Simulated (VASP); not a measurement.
Input:

```
CELL_PARAMETERS angstrom
      3.46832     0.00000     0.00000
      0.00000     3.46832     0.00000
      0.00000     0.00000    29.79150
ATOMIC_POSITIONS crystal
  Y  0.00000 0.50000 0.29420
  Y  0.50000 0.00000 0.37652
  Y  0.00000 0.50000 0.45884
  Y  0.50000 0.00000 0.54116
  Y  0.00000 0.50000 0.62348
  Y  0.50000 0.00000 0.70580
  N  0.00000 0.50000 0.37652
  N  0.50000 0.00000 0.29420
  N  0.00000 0.50000 0.54116
  N  0.50000 0.00000 0.45884
  N  0.00000 0.50000 0.70580
  N  0.50000 0.00000 0.62348
```

Calculation: PBE GGA, VASP's PBE PAW potentials (set 64) (plane waves; VASP). Numerical set-up: PREC = Normal, EDIFF = 1E-5, 450 eV cut-off, 6×6×1 Γ-centred mesh, Gaussian smearing of 0.050 eV, potentials Y_sv N.

Question: The ions are relaxed. Give the cell that the relaxation ends in.

Answer: 
```
CELL_PARAMETERS angstrom
      3.46832     0.00000     0.00000
      0.00000     3.46832     0.00000
      0.00000     0.00000    29.79150
ATOMIC_POSITIONS crystal
  Y  0.00000 0.50000 0.29644
  Y  0.50000 0.00000 0.37653
  Y  0.00000 0.50000 0.45890
  Y  0.50000 0.00000 0.54110
  Y  0.00000 0.50000 0.62347
  Y  0.50000 0.00000 0.70356
  N  0.00000 0.50000 0.37579
  N  0.50000 0.00000 0.29774
  N  0.00000 0.50000 0.54083
  N  0.50000 0.00000 0.45917
  N  0.00000 0.50000 0.70226
  N  0.50000 0.00000 0.62421
```

Question: How much energy does the relaxation gain?

Answer: The energy (σ→0) changes by -6.2 meV/atom, in 15 ionic steps.

The cell is a thin slab with vacuum, built from YN (rock salt): (100) face.
